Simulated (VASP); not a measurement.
All values below come from PBEsol GGA, VASP's PBE PAW potentials (set 64) (plane waves; VASP).

Input for VASP

**INCAR**
```
# general
SYSTEM  = Cu
PREC    = Accurate
ENCUT   = 300
LREAL   = Auto
LASPH   = .True.   # aspherical one-centre terms

# electronic loop
EDIFF   = 1E-6
NELM    = 100
ALGO    = Normal   # blocked Davidson
LMAXMIX = 4   # l cut-off of mixed one-centre charges

# smearing
ISMEAR  = 1
SIGMA   = 0.05

# functional
GGA     = PS   # PBEsol

# ions
ISIF    = 2   # forces and stress, cell fixed

# output
LWAVE   = .False.
LCHARG  = .False.
```

File POSCAR:
```
Cu
53.7073660
  0.0671691849   0.0000000000   0.0000000000
  0.0000000000   0.0949915883   0.0000000000
  0.0000000000   0.0000000000   0.5000000000
Cu
16
Cart
  0.0000000000   0.0593697427   0.1911240000
  0.0335845925   0.0356218456   0.1675750000
  0.0000000000   0.0118739485   0.1911240000
  0.0335845925   0.0831176398   0.1675750000
  0.0000000000   0.0118739485   0.2382240000
  0.0335845925   0.0831176398   0.2146740000
  0.0000000000   0.0593697427   0.2382240000
  0.0335845925   0.0356218456   0.2146740000
  0.0000000000   0.0593697427   0.2853240000
  0.0335845925   0.0356218456   0.2617740000
  0.0000000000   0.0118739485   0.2853240000
  0.0335845925   0.0831176398   0.2617740000
  0.0000000000   0.0118739485   0.3324250000
  0.0335845925   0.0831176398   0.3088760000
  0.0000000000   0.0593697427   0.3324250000
  0.0335845925   0.0356218456   0.3088760000
```

File KPOINTS:
```
Regular mesh
0
gamma
5 3 1
```

POTCAR, in this order: Cu (PBE.64 set). Program: vasp_std.

What VASP printed:

File OSZICAR:
```
       N       E                     dE             d eps       ncg     rms          rms(c)
DAV:   1     0.142701865893E+04    0.14270E+04   -0.55666E+04  1260   0.144E+03
DAV:   2     0.837293148101E+02   -0.13433E+04   -0.12979E+04  1260   0.381E+02
DAV:   3    -0.731556713505E+02   -0.15688E+03   -0.14397E+03  1305   0.180E+02
DAV:   4    -0.798242648727E+02   -0.66686E+01   -0.65413E+01  1374   0.488E+01
DAV:   5    -0.800248528530E+02   -0.20059E+00   -0.20013E+00  1536   0.687E+00    0.318E+01
DAV:   6    -0.706715216147E+02    0.93533E+01   -0.18666E+02  1368   0.132E+02    0.168E+01
DAV:   7    -0.640726565875E+02    0.65989E+01   -0.33247E+01  1455   0.708E+01    0.436E+00
DAV:   8    -0.641868127064E+02   -0.11416E+00   -0.57306E+00  1464   0.408E+01    0.188E+00
DAV:   9    -0.641900306294E+02   -0.32179E-02   -0.13474E+00  1544   0.135E+01    0.225E+00
DAV:  10    -0.641435791801E+02    0.46451E-01   -0.20710E-01  1407   0.118E+01    0.162E+00
DAV:  11    -0.640965282708E+02    0.47051E-01   -0.17112E-01  1519   0.766E+00    0.319E-01
DAV:  12    -0.641000390887E+02   -0.35108E-02   -0.55706E-02  1584   0.317E+00    0.256E-01
DAV:  13    -0.640990360837E+02    0.10030E-02   -0.12438E-02  1358   0.169E+00    0.155E-01
DAV:  14    -0.640983636096E+02    0.67247E-03   -0.55585E-03  1464   0.879E-01    0.927E-02
DAV:  15    -0.640982884592E+02    0.75150E-04   -0.10690E-03  1343   0.382E-01    0.364E-02
DAV:  16    -0.640985297767E+02   -0.24132E-03   -0.60159E-04  1527   0.306E-01    0.374E-02
DAV:  17    -0.640987498203E+02   -0.22004E-03   -0.40509E-04  1325   0.261E-01    0.576E-02
DAV:  18    -0.640988110543E+02   -0.61234E-04   -0.33471E-04  1358   0.209E-01    0.143E-02
DAV:  19    -0.640989895921E+02   -0.17854E-03   -0.83475E-05  1374   0.687E-02    0.257E-02
DAV:  20    -0.640990665990E+02   -0.77007E-04   -0.78093E-05  1333   0.912E-02    0.619E-03
DAV:  21    -0.640991313166E+02   -0.64718E-04   -0.10020E-05  1292   0.302E-02    0.230E-03
DAV:  22    -0.640991455154E+02   -0.14199E-04   -0.21555E-06   836   0.136E-02    0.288E-03
DAV:  23    -0.640991537501E+02   -0.82347E-05   -0.95083E-07   797   0.123E-02    0.863E-04
DAV:  24    -0.640991599134E+02   -0.61633E-05   -0.72308E-07   820   0.789E-03    0.152E-03
DAV:  25    -0.640991618124E+02   -0.18990E-05   -0.46598E-07   778   0.769E-03    0.463E-04
DAV:  26    -0.640991663956E+02   -0.45832E-05   -0.16329E-07   759   0.416E-03    0.492E-04
DAV:  27    -0.640991676028E+02   -0.12072E-05   -0.70072E-08   755   0.263E-03    0.320E-04
DAV:  28    -0.640991679017E+02   -0.29889E-06   -0.22639E-08   747   0.164E-03
   1 F= -.64099168E+02 E0= -.64097198E+02  d E =-.590894E-02
```

File OUTCAR:
```
------------------------ aborting loop because EDIFF is reached ----------------------------------------
  FORCE on cell =-STRESS in cart. coord.  units (eV):
  Direction    XX          YY          ZZ          XY          YZ          ZX
  --------------------------------------------------------------------------------------
  Total      -13.7585036    -12.2469716     -9.6849505      0.0000000      0.0000000      0.0000000
  in kB      -44.6020677    -39.7020105    -31.3964969      0.0000000      0.0000000      0.0000000
  external PRESSURE =     -38.5668583 kB  Pullay stress =       0.0000000 kB
  volume of cell :      494.23
      direct lattice vectors                 reciprocal lattice vectors
     3.607480000  0.000000000  0.000000000     0.277201814  0.000000000  0.000000000
     0.000000000  5.101748000  0.000000000     0.000000000  0.196011249  0.000000000
     0.000000000  0.000000000 26.853683000     0.000000000  0.000000000  0.037238840
 POSITION                                       TOTAL-FORCE (eV/Angst)
 -----------------------------------------------------------------------------------
      0.00000      3.18859     10.26477        -0.000000     -0.000000     -0.360367
      1.80374      1.91316      9.00001         0.000000     -0.000000      0.570524
      0.00000      0.63772     10.26477        -0.000000     -0.000000     -0.360367
      1.80374      4.46403      9.00001        -0.000000     -0.000000      0.570524
      0.00000      0.63772     12.79438         0.000000     -0.000000     -0.013782
      1.80374      4.46403     11.52958        -0.000000      0.000000      0.037465
      0.00000      3.18859     12.79438         0.000000     -0.000000     -0.013782
      1.80374      1.91316     11.52958         0.000000     -0.000000      0.037465
      0.00000      3.18859     15.32400         0.000000     -0.000000     -0.037465
      1.80374      1.91316     14.05919         0.000000      0.000000      0.013782
      0.00000      0.63772     15.32400         0.000000     -0.000000     -0.037465
      1.80374      4.46403     14.05919         0.000000      0.000000      0.013782
      0.00000      0.63772     17.85367         0.000000      0.000000     -0.570524
      1.80374      4.46403     16.58892        -0.000000     -0.000000      0.360367
      0.00000      3.18859     17.85367        -0.000000      0.000000     -0.570524
      1.80374      1.91316     16.58892         0.000000     -0.000000      0.360367
 -----------------------------------------------------------------------------------
    total drift:                               -0.000000      0.000000      0.232294
  FREE ENERGIE OF THE ION-ELECTRON SYSTEM (eV)
  ---------------------------------------------------
  free  energy   TOTEN  =       -64.0991679017 eV

  energy  without entropy=      -64.0932589637  energy(sigma->0) =      -64.09719826
```
(Selected blocks of OUTCAR.)

At this cut-off the stress carries a Pulay error, which pulls relaxed volumes low. The cell holds a wide vacuum, so values per volume refer to the whole cell.

The cell is a slab of ordinary fcc copper with vacuum, and its atoms were not relaxed in this run.
